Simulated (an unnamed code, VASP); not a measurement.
# W2CO2 in two plane-wave programs

Aim: how closely do two programs agree when they are given the same cell, functional and k mesh? The cell is taken from a series of runs on this material, whose earlier steps may have relaxed, scaled, displaced or heated it; both programs get it as it stands.

Method: plane waves, with VASP 6.6.1 beside it; PBE, in the unnamed code.

## (1) The structure

The cell holds 5 atoms: 1 C, 2 W and 2 O. Its edges and angles: a = 3.112 Å, b = 3.112 Å, c = 32.600 Å, α = 90.0°, β = 90.0°, γ = 120.0°. Vacuum lies along c.

Coordinates:

```cif
data_structure
_symmetry_space_group_name_H-M 'P 1'
_symmetry_Int_Tables_number 1
_cell_length_a 3.1121
_cell_length_b 3.1121
_cell_length_c 32.6000
_cell_angle_alpha 90.000
_cell_angle_beta 90.000
_cell_angle_gamma 120.000
_cell_volume 273.43
loop_
_atom_site_label
_atom_site_type_symbol
_atom_site_fract_x
_atom_site_fract_y
_atom_site_fract_z
_atom_site_occupancy
C1 C 0.00000 0.00000 0.30675 1
W2 W 0.33333 0.66667 0.34064 1
W3 W 0.66667 0.33333 0.27286 1
O4 O 0.66667 0.33333 0.37544 1
O5 O 0.33333 0.66667 0.23806 1
```

## (2) VASP: zone-centre phonons, PBE

Second derivatives magnify differences that forces hide, and they need a tight electronic threshold.

Lines of VASP's logs that name or quote its potential files are left out.

Contents of INCAR:

```
SYSTEM = W2CO2
PREC = Accurate
ENCUT = 600
EDIFF = 1E-08
NELM = 120
ISMEAR = 1
SIGMA = 0.2
LREAL = .FALSE.
ALGO = Normal
GGA = PE
NBANDS = 20
LASPH = .TRUE.
LORBIT = 11
LWAVE = .FALSE.
LCHARG = .FALSE.
ISIF = 2
IBRION = 8
GGA_COMPAT = .FALSE.
NELMDL = -8
KPAR = 2
```

Contents of POSCAR:

```
W2CO2
1.0
    3.1120564748      0.0000000000      0.0000000000
   -1.5560282374      2.6951199652      0.0000000000
    0.0000000000      0.0000000000     32.6000000000
C W O
1 2 2
Direct
    0.0000000000      0.0000000000      0.3067484663
    0.3333333333      0.6666666667      0.3406406811
    0.6666666667      0.3333333333      0.2728562514
    0.6666666667      0.3333333333      0.3754383219
    0.3333333333      0.6666666667      0.2380586107
```

Contents of KPOINTS:

```
Automatic mesh
0
Gamma
18 18 1
0 0 0
```

The projector-augmented-wave data sets are C, W and O (PBE family, release 64).

Command:

```sh
$ mpirun -np 2 vasp_std
```

Numbers of over 12 decimals in the logs are rounded to 6 here.

What it wrote:

```text
[banner, memory and clock lines left out]
running    2 mpi-ranks, on    1 nodes
 distrk:  each k-point on    1 cores,    2 groups
 distr:  one band on    1 cores,    1 groups

 POSCAR found type information on POSCAR C W O
 POSCAR found :  3 types and       5 ions
 LDA part: xc-table for (Slater+PW92), standard interpolation
 POSCAR, INCAR and KPOINTS ok, starting setup
 FFT: planning ... GRIDC
 FFT: planning ... GRID_SOFT
 FFT: planning ... GRID
 WAVECAR not read
 entering main loop
       N       E                     dE             d eps       ncg     rms          rms(c)
DAV:   1     0.267674672748E+03    0.26767E+03   -0.11145E+04  1480   0.118E+03
DAV:   2    -0.157392225998E+02   -0.28341E+03   -0.27185E+03  2292   0.262E+02
DAV:   3    -0.572914851233E+02   -0.41552E+02   -0.40954E+02  1796   0.118E+02
DAV:   4    -0.587604374082E+02   -0.14690E+01   -0.14500E+01  2220   0.241E+01
DAV:   5    -0.587856804692E+02   -0.25243E-01   -0.25112E-01  2084   0.270E+00
DAV:   6    -0.587863446511E+02   -0.66418E-03   -0.66240E-03  2140   0.409E-01
DAV:   7    -0.587863698327E+02   -0.25182E-04   -0.25177E-04  2108   0.687E-02
DAV:   8    -0.587863709142E+02   -0.10815E-05   -0.10816E-05  2116   0.142E-02    0.497E+01
DAV:   9    -0.500234056246E+02    0.87630E+01   -0.49526E+01  1936   0.437E+01    0.167E+01
DAV:  10    -0.497704697703E+02    0.25294E+00   -0.75397E+00  1780   0.216E+01    0.112E+01
DAV:  11    -0.493849845905E+02    0.38549E+00   -0.17385E+00  1936   0.120E+01    0.898E-01
DAV:  12    -0.493972016293E+02   -0.12217E-01   -0.21524E-01  1644   0.366E+00    0.859E-01
DAV:  13    -0.493962590029E+02    0.94263E-03   -0.83999E-03  1880   0.662E-01    0.427E-01
DAV:  14    -0.493958290248E+02    0.42998E-03   -0.11826E-02  1776   0.692E-01    0.284E-01
[...]
DAV:  25    -0.493955518769E+02   -0.65395E-06   -0.25125E-08  1332   0.817E-04    0.956E-05
DAV:  26    -0.493955520772E+02   -0.20021E-06   -0.45721E-09  1104   0.450E-04    0.216E-04
DAV:  27    -0.493955522556E+02   -0.17848E-06   -0.34632E-09  1144   0.355E-04    0.170E-04
DAV:  28    -0.493955523552E+02   -0.99566E-07   -0.11949E-09  1032   0.242E-04    0.592E-05
DAV:  29    -0.493955524561E+02   -0.10084E-06   -0.19224E-09  1108   0.192E-04    0.448E-05
DAV:  30    -0.493955524923E+02   -0.36261E-07   -0.39649E-10   992   0.115E-04    0.285E-05
DAV:  31    -0.493955525055E+02   -0.13159E-07   -0.12310E-10   896   0.753E-05    0.307E-05
DAV:  32    -0.493955525112E+02   -0.56898E-08   -0.61457E-12   836   0.555E-05
   1 F= -.49395553E+02 E0= -.49395941E+02  d E =0.116634E-02
 Linear response reoptimize wavefunctions to high precision
DAV:   1    -0.493955525139E+02   -0.27699E-08    0.62664E-11   876   0.312E-05
DAV:   2    -0.493955525139E+02   -0.18190E-11    0.88871E-11   840   0.148E-05
 Linear response DOF=           6
 Linear response progress:
  Degree of freedom:   1/  6
       N       E                     dE             d eps       ncg     rms          rms(c)
RMM:   1    -0.123776998185E+00   -0.12378E+00    0.96744E-02  8941   0.184E+00
RMM:   2    -0.122214403880E+00    0.15626E-02   -0.70934E-03  5751   0.510E-01    0.288E-01
RMM:   3    -0.122494473910E+00   -0.28007E-03   -0.11356E-03  5530   0.177E-01    0.153E-01
RMM:   4    -0.123615493040E+00   -0.11210E-02   -0.10756E-03  5547   0.159E-01    0.233E-02
RMM:   5    -0.123433303852E+00    0.18219E-03   -0.60415E-05  5874   0.427E-02    0.260E-03
RMM:   6    -0.123459868969E+00   -0.26565E-04   -0.46512E-06  6400   0.861E-03    0.153E-03
RMM:   7    -0.123446389348E+00    0.13480E-04   -0.25224E-07  6111   0.319E-03    0.786E-04
RMM:   8    -0.123454773691E+00   -0.83843E-05   -0.51951E-08  6188   0.142E-03    0.179E-04
RMM:   9    -0.123456296295E+00   -0.15226E-05   -0.56790E-08  6758   0.440E-04    0.632E-05
RMM:  10    -0.123456843255E+00   -0.54696E-06   -0.13078E-08  6418   0.135E-04    0.334E-05
RMM:  11    -0.123456767056E+00    0.76198E-07   -0.81276E-09  6877   0.523E-05    0.486E-06
[...]
Linear response progress:
  Degree of freedom:   2/  6
       N       E                     dE             d eps       ncg     rms          rms(c)
RMM:   1    -0.145534779633E+00   -0.14553E+00    0.92482E-02  3624   0.184E+00
RMM:   2    -0.143871510052E+00    0.16633E-02   -0.59440E-03  2360   0.520E-01    0.494E-01
RMM:   3    -0.146345911444E+00   -0.24744E-02   -0.35919E-03  2488   0.296E-01    0.492E-01
RMM:   4    -0.144254351579E+00    0.20916E-02   -0.22408E-03  2541   0.227E-01    0.219E-01
RMM:   5    -0.144845102492E+00   -0.59075E-03   -0.72881E-04  2113   0.141E-01    0.180E-02
RMM:   6    -0.144694112703E+00    0.15099E-03   -0.28069E-05  2285   0.345E-02    0.193E-02
RMM:   7    -0.144666201047E+00    0.27912E-04   -0.22984E-06  2477   0.105E-02    0.495E-03
RMM:   8    -0.144670511546E+00   -0.43105E-05   -0.20596E-07  2570   0.227E-03    0.155E-03
RMM:   9    -0.144664576127E+00    0.59354E-05    0.64343E-08  2344   0.120E-03    0.386E-04
RMM:  10    -0.144662763907E+00    0.18122E-05    0.65595E-09  2574   0.443E-04    0.144E-04
RMM:  11    -0.144663557519E+00   -0.79361E-06    0.47192E-08  2566   0.208E-04    0.426E-05
RMM:  12    -0.144663444623E+00    0.11290E-06   -0.15015E-08  2582   0.161E-04    0.407E-05
RMM:  13    -0.144663415290E+00    0.29333E-07    0.55561E-08  2662   0.132E-04    0.361E-05
[...]
RMM:  11    -0.107525054765E+00    0.10287E-06   -0.27596E-08 12145   0.678E-05    0.830E-06
RMM:  12    -0.107525048699E+00    0.60660E-08   -0.13166E-08 12646   0.372E-05    0.304E-06
 first order change of Fermi-energy  -0.12585E-03
 force on displaced ion       2 direction 1 : -13.212   0.006   0.007
 Linear response progress:
  Degree of freedom:   4/  6
       N       E                     dE             d eps       ncg     rms          rms(c)
RMM:   1    -0.156045561908E+00   -0.15605E+00   -0.70666E-02  3333   0.203E+00
RMM:   2    -0.149045885980E+00    0.69997E-02   -0.52436E-03  2259   0.544E-01    0.223E-01
RMM:   3    -0.148214827632E+00    0.83106E-03   -0.17448E-03  2393   0.209E-01    0.184E-01
RMM:   4    -0.148122742702E+00    0.92085E-04   -0.11219E-03  2454   0.157E-01    0.155E-01
RMM:   5    -0.147538721641E+00    0.58402E-03   -0.93148E-04  2436   0.145E-01    0.395E-02
RMM:   6    -0.147579891428E+00   -0.41170E-04   -0.14922E-04  2421   0.427E-02    0.283E-02
RMM:   7    -0.147633482785E+00   -0.53591E-04    0.16796E-05  2453   0.214E-02    0.403E-03
RMM:   8    -0.147629180181E+00    0.43026E-05    0.41524E-07  2555   0.581E-03    0.299E-03
RMM:   9    -0.147632238092E+00   -0.30579E-05   -0.19324E-05  2435   0.420E-03    0.104E-03
RMM:  10    -0.147631773427E+00    0.46466E-06   -0.60056E-06  2500   0.188E-03    0.616E-04
RMM:  11    -0.147634505149E+00   -0.27317E-05   -0.78909E-06  2653   0.314E-03    0.370E-04
RMM:  12    -0.147635009429E+00   -0.50428E-06   -0.48224E-06  2586   0.151E-03    0.207E-04
RMM:  13    -0.147635060326E+00   -0.50898E-07   -0.19854E-06  2550   0.561E-04    0.120E-04
RMM:  14    -0.147635222340E+00   -0.16201E-06   -0.66355E-07  2691   0.754E-04    0.720E-05
[...]
RMM:  19    -0.147635200621E+00    0.95033E-08   -0.27736E-07  2541   0.593E-05    0.302E-06
RMM:  20    -0.147635216136E+00   -0.15515E-07   -0.28803E-07  2516   0.688E-05    0.199E-06
RMM:  21    -0.147635209696E+00    0.64400E-08   -0.22448E-07  2264   0.381E-05    0.105E-06
RMM:  22    -0.147635200409E+00    0.92868E-08   -0.17791E-07  2206   0.341E-05    0.493E-07
RMM:  23    -0.147635201702E+00   -0.12933E-08   -0.19301E-07  2247   0.294E-05    0.328E-07
RMM:  24    -0.147635199625E+00    0.20776E-08   -0.16332E-07  2184   0.288E-05    0.200E-07
RMM:  25    -0.147635198488E+00    0.11372E-08   -0.13885E-07  1764   0.267E-05    0.115E-07
RMM:  26    -0.147635199472E+00   -0.98410E-09   -0.14260E-07  1799   0.268E-05    0.581E-08
 first order change of Fermi-energy   0.45426E+01
 force on displaced ion       2 direction 3 :  -0.000   0.000 -32.198
 Linear response progress:
  Degree of freedom:   5/  6
       N       E                     dE             d eps       ncg     rms          rms(c)
RMM:   1    -0.362727384338E+00   -0.36273E+00    0.31374E-01 13752   0.394E+00
RMM:   2    -0.355168452080E+00    0.75589E-02   -0.11119E-02 10396   0.617E-01    0.214E-01
RMM:   3    -0.356685048728E+00   -0.15166E-02   -0.12123E-03 10865   0.175E-01    0.125E-01
RMM:   4    -0.358364853943E+00   -0.16798E-02   -0.35776E-04  9160   0.121E-01    0.202E-02
RMM:   5    -0.358356053587E+00    0.88004E-05   -0.54744E-05 11258   0.327E-02    0.191E-02
RMM:   6    -0.358318285830E+00    0.37768E-04   -0.74232E-06 10534   0.136E-02    0.669E-03
RMM:   7    -0.358237439137E+00    0.80847E-04   -0.16905E-06  9529   0.854E-03    0.105E-03
RMM:   8    -0.358242585132E+00   -0.51460E-05   -0.94673E-08 12192   0.197E-03    0.551E-04
RMM:   9    -0.358246044654E+00   -0.34595E-05    0.15388E-07 11079   0.715E-04    0.141E-04
RMM:  10    -0.358245504440E+00    0.54021E-06    0.12591E-07 12129   0.238E-04    0.575E-05
RMM:  11    -0.358245649871E+00   -0.14543E-06   -0.62126E-08 11948   0.110E-04    0.180E-05
RMM:  12    -0.358245828740E+00   -0.17887E-06   -0.11306E-09 12170   0.730E-05    0.462E-06
RMM:  13    -0.358245839453E+00   -0.10712E-07   -0.12645E-08 12511   0.481E-05    0.173E-06
RMM:  14    -0.358245835055E+00    0.43981E-08   -0.67529E-09 11483   0.413E-05    0.515E-07
 first order change of Fermi-energy   0.55825E-04
 force on displaced ion       4 direction 1 :  -6.726   0.002  -0.014
 Linear response progress:
  Degree of freedom:   6/  6
       N       E                     dE             d eps       ncg     rms          rms(c)
RMM:   1    -0.409820127931E+00   -0.40982E+00    0.28282E-01  2977   0.389E+00
RMM:   2    -0.398891565255E+00    0.10929E-01   -0.10570E-02  2372   0.636E-01    0.406E-01
RMM:   3    -0.399834785245E+00   -0.94322E-03   -0.31010E-03  2362   0.298E-01    0.204E-01
RMM:   4    -0.401553388047E+00   -0.17186E-02   -0.17356E-03  2559   0.211E-01    0.262E-01
RMM:   5    -0.400620985025E+00    0.93240E-03   -0.69957E-04  2521   0.121E-01    0.863E-02
RMM:   6    -0.400771633596E+00   -0.15065E-03   -0.28133E-04  2244   0.906E-02    0.259E-02
RMM:   7    -0.400451677194E+00    0.31996E-03   -0.27366E-05  2369   0.314E-02    0.687E-03
RMM:   8    -0.400399266544E+00    0.52411E-04   -0.21707E-06  2517   0.876E-03    0.255E-03
RMM:   9    -0.400373131523E+00    0.26135E-04   -0.37455E-06  2494   0.361E-03    0.158E-03
RMM:  10    -0.400355357382E+00    0.17774E-04   -0.15293E-06  2507   0.252E-03    0.993E-04
RMM:  11    -0.400327259720E+00    0.28098E-04   -0.21391E-06  2577   0.361E-03    0.727E-04
RMM:  12    -0.400316621399E+00    0.10638E-04   -0.33660E-06  2641   0.218E-03    0.574E-04
RMM:  13    -0.400303979496E+00    0.12642E-04   -0.27377E-06  2505   0.150E-03    0.188E-04
RMM:  14    -0.400301438756E+00    0.25407E-05   -0.27814E-06  2635   0.978E-04    0.121E-04
[...]
RMM:  19    -0.400299503686E+00   -0.14345E-07   -0.25277E-06  2523   0.113E-04    0.514E-06
RMM:  20    -0.400299493901E+00    0.97855E-08   -0.25492E-06  2495   0.108E-04    0.353E-06
RMM:  21    -0.400299474422E+00    0.19479E-07   -0.25456E-06  2513   0.860E-05    0.245E-06
RMM:  22    -0.400299482448E+00   -0.80263E-08   -0.25589E-06  2410   0.746E-05    0.930E-07
RMM:  23    -0.400299477284E+00    0.51643E-08   -0.25300E-06  2276   0.673E-05    0.499E-07
RMM:  24    -0.400299479257E+00   -0.19731E-08   -0.25719E-06  2266   0.635E-05    0.256E-07
RMM:  25    -0.400299478715E+00    0.54228E-09   -0.25336E-06  2163   0.621E-05    0.169E-07
RMM:  26    -0.400299479426E+00   -0.71086E-09   -0.25684E-06  1637   0.608E-05    0.680E-08
 first order change of Fermi-energy  -0.23033E+01
 force on displaced ion       4 direction 3 :   0.000  -0.000 -16.040
 Linear response finished
```

(Continued in part 2 of 2.)

[Lines on the potential files, build, host, timing and source positions are cut from VASP's logs without a mark.]

[Logs are printed without paths, hosts, clocks, repeated set-up lines and the standing remarks that a program may print on its own settings, such as how far it seeks lower states.]

[Hosts, paths, dates, database ids (printed as entryN), source tags and the programs' standing remarks are cut or masked in the printed files.]

[VASP runs that did not converge can be left out without a line of their own.]
